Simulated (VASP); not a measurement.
# Zn2N2O (P1) in VASP: single point with r2SCAN

Aim: the single point of Zn2N2O with r2SCAN.

Everything below comes from runs of VASP 6.6.1. Logs are shortened: lines on timing, memory, paths and dates and some standing lists are left out, and cuts for length are marked.

**1. The structure**

The typed cell holds 10 atoms: a = 5.212 Å, b = 5.328 Å, c = 5.326 Å, α = 116.46°, β = 115.06°, γ = 97.51°.

The cell was built by a generator and needn't be a form met in nature.

**2. Single point, r2SCAN**

The input, POSCAR:

```
Zn2N2O
1.0
   -2.7738143300      2.7749723500      3.4300548700
    2.8053327800     -2.8524668500      3.5181801500
    2.8034723000      2.8821248100     -3.4927007300
N Zn O
4 4 2
Direct
    0.3399260000      0.8354480000      0.1634870000
    0.8945980000      0.7081920000      0.5514930000
    0.6802270000      0.1446310000      0.8434910000
    0.1563640000      0.3500860000      0.5076390000
    0.9001040000      0.3980440000      0.2739440000
    0.4079390000      0.1366940000      0.5048830000
    0.1494100000      0.6568410000      0.7837550000
    0.6149950000      0.8681490000      0.4928750000
    0.2449620000      0.2509940000      0.9933510000
    0.7577110000      0.7635720000      0.0004610000
```

The input, INCAR.step1:

```
PREC     = Accurate       # precision mode
ENCUT    = 520            # plane-wave cutoff, eV
ISMEAR   = -1             # smearing method
SIGMA    = 0.1            # smearing width, eV
LREAL    = False          # projectors in reciprocal space
LASPH    = True           # aspherical terms in the spheres
NELM     = 100            # most SCF steps
NBANDS   = 51             # bands
GGA      = PE             # functional
ALGO     = Normal         # electronic algorithm
EDIFF    = 1E-4           # SCF threshold, eV
LWAVE    = True           # write WAVECAR
LCHARG   = False          # write CHGCAR
```

The input, INCAR.step2:

```
PREC     = Accurate       # precision mode
ENCUT    = 520            # plane-wave cutoff, eV
EDIFF    = 1E-6           # SCF threshold, eV
ISMEAR   = -1             # smearing method
SIGMA    = 0.1            # smearing width, eV
LREAL    = False          # projectors in reciprocal space
LASPH    = True           # aspherical terms in the spheres
NELM     = 100            # most SCF steps
ALGO     = Normal         # electronic algorithm
ISIF     = 2              # what is computed and relaxed
LWAVE    = False          # write WAVECAR
LCHARG   = False          # write CHGCAR
METAGGA  = R2SCAN         # meta-GGA
LMIXTAU  = True         
NBANDS   = 51             # bands
ISTART   = 1
```

The input, KPOINTS:

```
Automatic mesh
0
Gamma
  4 4 5
  0.5 0.5 0.5
```

Potentials or basis: VASP PAW PBE potentials, release 64 (N, Zn, O).

The run is started by

```
> cat potpaw_PBE.64/N/POTCAR potpaw_PBE.64/Zn/POTCAR potpaw_PBE.64/O/POTCAR > POTCAR
> cp INCAR.step1 INCAR
> mpirun -np 1 vasp_std > vasp.out
> cp INCAR.step2 INCAR
> mpirun -np 1 vasp_std > vasp.out
```

OUTCAR:

```text
PREC = Accurate
   ENCUT = 520
   EDIFF = 1E-6
   ISMEAR = -1
   LREAL = False
   LASPH = True
   NELM = 100
   ISIF = 2
   METAGGA = R2SCAN
   ISTART = 1

 ion  position               nearest neighbor table
   1  0.340  0.835  0.163-   7 1.52   8 1.64   6 1.65
   2  0.895  0.708  0.551-   7 1.54   5 1.67   8 1.77
   3  0.680  0.145  0.843-   8 1.63   5 1.73   6 1.74
   4  0.156  0.350  0.508-   5 1.54   7 1.66   6 1.84
   5  0.900  0.398  0.274-   4 1.54   2 1.67   3 1.73   7 2.04
   6  0.408  0.137  0.505-   1 1.65   3 1.74   4 1.84   8 1.90   7 3.01
   7  0.149  0.657  0.784-   1 1.52   2 1.54   4 1.66   5 2.04   6 3.01   8 3.02
   8  0.615  0.868  0.493-   3 1.63   1 1.64   2 1.77   6 1.90   7 3.02
   9  0.245  0.251  0.993-
  10  0.758  0.764  0.000-

  LATTYP: Found a triclinic cell.
 ALAT       =    11.2329090143
 B/A-ratio  =     0.6186054416
 C/A-ratio  =     0.4993311489
 COS(alpha) =     0.0090190867
 COS(beta)  =     0.2553955491
 COS(gamma) =     0.9357504780

  Lattice vectors:

 A1 = (  -2.8368512300,   2.9299613500, -10.4664151700)
 A2 = (  -0.0315184500,   0.0774945000,  -6.9482350200)
 A3 = (  -5.6088050800,  -0.0296579600,  -0.0254794200)

Analysis of symmetry for initial positions (statically):
=====================================================================
 Subroutine PRICEL returns:
 Original cell was already a primitive cell.

 Routine SETGRP: Setting up the symmetry group for a
 triclinic supercell.

 Subroutine GETGRP returns: Found  1 space group operations
 (whereof  1 operations were pure point group operations)
 out of a pool of  2 trial point group operations.

The static configuration has the point symmetry C_1 .

Analysis of symmetry for dynamics (positions and initial velocities):
=====================================================================
 Subroutine PRICEL returns:
 Original cell was already a primitive cell.

 Routine SETGRP: Setting up the symmetry group for a
 triclinic supercell.

 Subroutine GETGRP returns: Found  1 space group operations
 (whereof  1 operations were pure point group operations)
 out of a pool of  2 trial point group operations.

The dynamic configuration has the point symmetry C_1 .

 Subroutine INISYM returns: Found  1 space group operations
 (whereof  1 operations are pure point group operations),
 and found     1 'primitive' translations

----------------------------------------------------------------------------------------

                                     Primitive cell

  volume of cell :     110.2132

  direct lattice vectors                    reciprocal lattice vectors
    -2.773814330  2.774972350  3.430054870    -0.001606171  0.178393404  0.145918370
     2.805332780 -2.852466850  3.518180150     0.177637467  0.000653638  0.143122936
     2.803472300  2.882124810 -3.492700730     0.177355978  0.175852106  0.001156781

  length of vectors
     5.211505914  5.327668412  5.325885724     0.230475502  0.228122054  0.249760774

  position of ions in fractional coordinates (direct lattice)
     0.339926000  0.835448000  0.163487000
     0.894598000  0.708192000  0.551493000
     0.680227000  0.144631000  0.843491000
     0.156364000  0.350086000  0.507639000
     0.900104000  0.398044000  0.273944000
     0.407939000  0.136694000  0.504883000
     0.149410000  0.656841000  0.783755000
     0.614995000  0.868149000  0.492875000
     0.244962000  0.250994000  0.993351000
     0.757711000  0.763572000  0.000461000

  ion indices of the primitive-cell ions
   primitive index   ion index
                 1           1
                 2           2
                 3           3
                 4           4
                 5           5
                 6           6
                 7           7
                 8           8
                 9           9
                10          10

----------------------------------------------------------------------------------------

 KPOINTS: Automatic mesh

Automatic generation of k-mesh.
 Grid dimensions read from file:
 generate k-points for:    4    4    5

 Generating k-lattice:

  Cartesian coordinates                     Fractional coordinates (reciprocal lattice)
    -0.000401543  0.044598351  0.036479593     0.250000000 -0.000000000  0.000000000
     0.044409367  0.000163409  0.035780734     0.000000000  0.250000000 -0.000000000
     0.035471196  0.035170421  0.000231356    -0.000000000  0.000000000  0.200000000

  Length of vectors
     0.057618876  0.057030514  0.049952155

  Shift w.r.t. Gamma in fractional coordinates (k-lattice)
     0.500000000  0.500000000  0.500000000

 Subroutine IBZKPT returns following result:
 ===========================================

 Found     40 irreducible k-points:

 Following reciprocal coordinates:
            Coordinates               Weight
  0.125000  0.125000  0.100000      2.000000
  0.375000  0.125000  0.100000      2.000000
 -0.375000  0.125000  0.100000      2.000000
 -0.125000  0.125000  0.100000      2.000000
  0.125000  0.375000  0.100000      2.000000
  0.375000  0.375000  0.100000      2.000000
[... 16 lines left out ...]
 -0.375000  0.375000  0.300000      2.000000
 -0.125000  0.375000  0.300000      2.000000
 [... further k-points ...]
   k-points           NKPTS =     40   k-points in BZ     NKDIM =     40   number of bands    NBANDS=     51
   number of dos      NEDOS =    301   number of ions     NIONS =     10
   total plane-waves  NPLWV =  64000
   dimension x,y,z NGX =    40 NGY =   40 NGZ =   40
   dimension x,y,z NGXF=    80 NGYF=   80 NGZF=   80
   ions per type =               4   4   2
   NGX,Y,Z   is equivalent  to a cutoff of  12.76, 12.48, 12.49 a.u.
   NGXF,Y,Z  is equivalent  to a cutoff of  25.52, 24.96, 24.97 a.u.
 SYSTEM =  unknown system
   PREC   = accura    normal or accurate (medium, high low for compatibility)
   ISTART =      1    job   : 0-new  1-cont  2-samecut
   ICHARG =      0    charge: 1-file 2-atom 10-const
   ISPIN  =      1    spin polarized calculation?
   LNONCOLLINEAR =      F non collinear calculations
   LSORBIT =      F    spin-orbit coupling
   LASPH  =      T    aspherical Exc in radial PAW
   ENCUT  =  520.0 eV  38.22 Ry    6.18 a.u.   9.69  9.91  9.90*2*pi/ulx,y,z
   NELM   =    100;   NELMIN=  2; NELMDL=  0     # of ELM steps
   EDIFF  = 0.1E-05   stopping-criterion for ELM
   LREAL  =      F    real-space projection
   EDIFFG = 0.1E-04   stopping-criterion for IOM
   NSW    =      0    number of steps for IOM
   IBRION =     -1    ionic relax: 0-MD 1-quasi-New 2-CG
   NFREE  =      0    steps in history (QN), initial steepest desc. (CG)
   ISIF   =      2    stress and relaxation
   ISYM   =      2    0-nonsym 1-usesym 2-fastsym
   POTIM  = 0.5000    time-step for ionic-motion
   TEBEG  =    0.0;   TEEND  =   0.0 temperature during run
   PSTRESS=    0.0 pullay stress
   NELECT =      80.0000    total number of electrons
   NUPDOWN=      -1.0000    fix difference up-down
   EMIN   =  10.00;   EMAX   =-10.00  energy-range for DOS
   EFERMI =   0.00;   METHOD = LEGACY
   ISMEAR =    -1;   SIGMA  =   0.10  broadening in eV -4-tet -1-fermi 0-gaus
   EFERMI_NEDOS =   21; number of points for ismear=-14 and -15
   IALGO  =     38    algorithm
   IMIX   =      4    mixing-type and parameters
     AMIX     =   0.40;   BMIX     =  1.00
     AMIX_MAG =   1.60;   BMIX_MAG =  1.00
  volume/ion in A,a.u.               =      11.02        74.38
  Fermi-wavevector in a.u.,A,eV,Ry     =   1.471274  2.780305 29.451821  2.164648
  Thomas-Fermi vector in A             =   2.586430
   LORBIT       =      0    0 simple, 1 ext, 2 COOP (PROOUT), +10 PAW based schemes
   METAGGA = R2SCAN    functional components
   LHFCALC =     F    Hartree Fock is set to
   AEXX    =    0.0000 exact exchange contribution
   IVDW    =     0    specifies the selected vdW correction
   LEPSILON=     F    determine dielectric tensor
   LRPA    =     F    only Hartree local field effects (RPA)
 non-spin polarized calculation
  energy-cutoff  :      520.00
  volume of cell :      110.21
 maximum number of plane-waves:      2988
   NGX = 19   NGY = 19   NGZ = 19

 number of electron      80.0000000 magnetization

 Free energy of the ion-electron system (eV)
  ---------------------------------------------------
  ext. energy  EPLUGINS =         0.00000000
  ---------------------------------------------------
  free energy    TOTEN  =       -58.49009580 eV

  energy without entropy =      -58.14995578  energy(sigma->0) =      -58.32002579

 E-fermi :   1.4769     XC(G=0): -11.7944

 val. band max:        1.4767593750   @ k =  -0.1250  -0.1250   0.3000
 cond. band min:       1.4802541296   @ k =  -0.3750   0.3750   0.5000
 fundamental gap:      0.0034947547
 Fermi energy:         1.4769271833

 k-point     1 :       0.1250    0.1250    0.1000
  band No.  band energies     occupation
      1     -16.9752      2.00000
      2     -15.8013      2.00000
      3     -15.4914      2.00000
      4     -15.3252      2.00000
      5     -15.2066      2.00000
      6     -14.7938      2.00000
[... 43 lines left out ...]
     50      12.0700      0.00000
     51      12.4407      0.00000

 k-point     2 :       0.3750    0.1250    0.1000
  band No.  band energies     occupation
      1     -16.6270      2.00000
      2     -16.0871      2.00000
      3     -15.5708      2.00000
      4     -15.4480      2.00000
      5     -15.0977      2.00000
      6     -14.8914      2.00000
[... 43 lines left out ...]
     50      11.8387      0.00000
     51      12.3383      0.00000

 k-point     3 :      -0.3750    0.1250    0.1000
  band No.  band energies     occupation
      1     -16.9398      2.00000
      2     -15.7190      2.00000
      3     -15.5778      2.00000
      4     -15.3810      2.00000
      5     -15.0466      2.00000
      6     -14.9680      2.00000
[... 1123 lines left out ...]
     50      11.3821      0.00000
     51      12.2227      0.00000

 k-point    24 :      -0.1250    0.3750    0.3000
  band No.  band energies     occupation
      1     -16.6985      2.00000
      2     -15.9687      2.00000
      3     -15.6598      2.00000
      4     -15.3599      2.00000
      5     -15.1229      2.00000
      6     -14.8761      2.00000
[... 43 lines left out ...]
     50      11.7927      0.00000
     51      12.0792      0.00000

 [... further k-points ...]

------------------------ aborting loop because EDIFF is reached ----------------------------------------

  FORCE on cell =-STRESS in cart. coord.  units (eV):
  Direction    XX          YY          ZZ          XY          YZ          ZX
  --------------------------------------------------------------------------------------
  -------------------------------------------------------------------------------------
  Total       69.3734329     84.2489735      0.4211149      6.5421082     -6.2433806      2.3822863
  in kB     1008.4866271   1224.7334394      6.1217773     95.1031012    -90.7604762     34.6314684
  external PRESSURE =     746.4472813 kB  Pullay stress =       0.0000000 kB

 VOLUME and BASIS-vectors are now :
 -----------------------------------------------------------------------------
  energy-cutoff  :      520.00
  volume of cell :      110.21
      direct lattice vectors                 reciprocal lattice vectors
    -2.773814330  2.774972350  3.430054870    -0.001606171  0.178393404  0.145918370
     2.805332780 -2.852466850  3.518180150     0.177637467  0.000653638  0.143122936
     2.803472300  2.882124810 -3.492700730     0.177355978  0.175852106  0.001156781

 POSITION                                       TOTAL-FORCE (eV/Angst)
 -----------------------------------------------------------------------------------
      1.85915     -0.96861      3.53421         0.841302      1.628141     -0.352107
      1.05136      2.05186      3.63387         6.667555    -11.601486      1.688239
      0.88362      3.90610     -0.10401         5.880264      3.852443     -0.753605
      1.97153      0.89838     -0.00503        -8.050559     12.960891     -1.286175
     -0.61208      2.15190      3.53099        -5.753685    -13.405785      0.853885
      0.66735      2.19724      0.11676        12.000293     -8.018442      1.577156
      3.62546      0.79987      0.08595        -0.666844      5.570618     -0.307645
      2.11133      0.65076      3.44231       -10.796557      8.992591     -1.319821
      2.80947      2.82677     -1.74620        -0.050440     -0.022989      0.131845
      0.04162     -0.07411      5.28376        -0.071329      0.044019     -0.231773
 -----------------------------------------------------------------------------------
    total drift:                               -0.003841     -0.015489      0.013334

  FREE ENERGIE OF THE ION-ELECTRON SYSTEM (eV)
  ---------------------------------------------------
  free  energy   TOTEN  =       -58.4900957992 eV

  energy  without entropy=      -58.1499557827  energy(sigma->0) =      -58.32002579
```

Wall time 11 min (1 thread of Intel Xeon 6975P-C (Granite Rapids), shared host); peak memory 0.36 GiB.

What came out:

* Free energy: -58.4901 eV
* Pressure: 74.6 GPa
* Largest force: 15.312 eV/Å
* Band gap on the k mesh: none (metal or under the smearing width)

Forces in eV/Å, atoms in the order of the input:
```
N     0.841   1.628  -0.352
N     6.668 -11.601   1.688
N     5.880   3.852  -0.754
N    -8.051  12.961  -1.286
Zn   -5.754 -13.406   0.854
Zn   12.000  -8.018   1.577
Zn   -0.667   5.571  -0.308
Zn  -10.797   8.993  -1.320
O    -0.050  -0.023   0.132
O    -0.071   0.044  -0.232
```

Caveat: the k mesh is coarse (spacing up to 0.36 Å⁻¹), so the values aren't converged; the pressure on the cell as given is tens of GPa; the PAW data sets were made with another functional, which shifts forces and pressure a little.
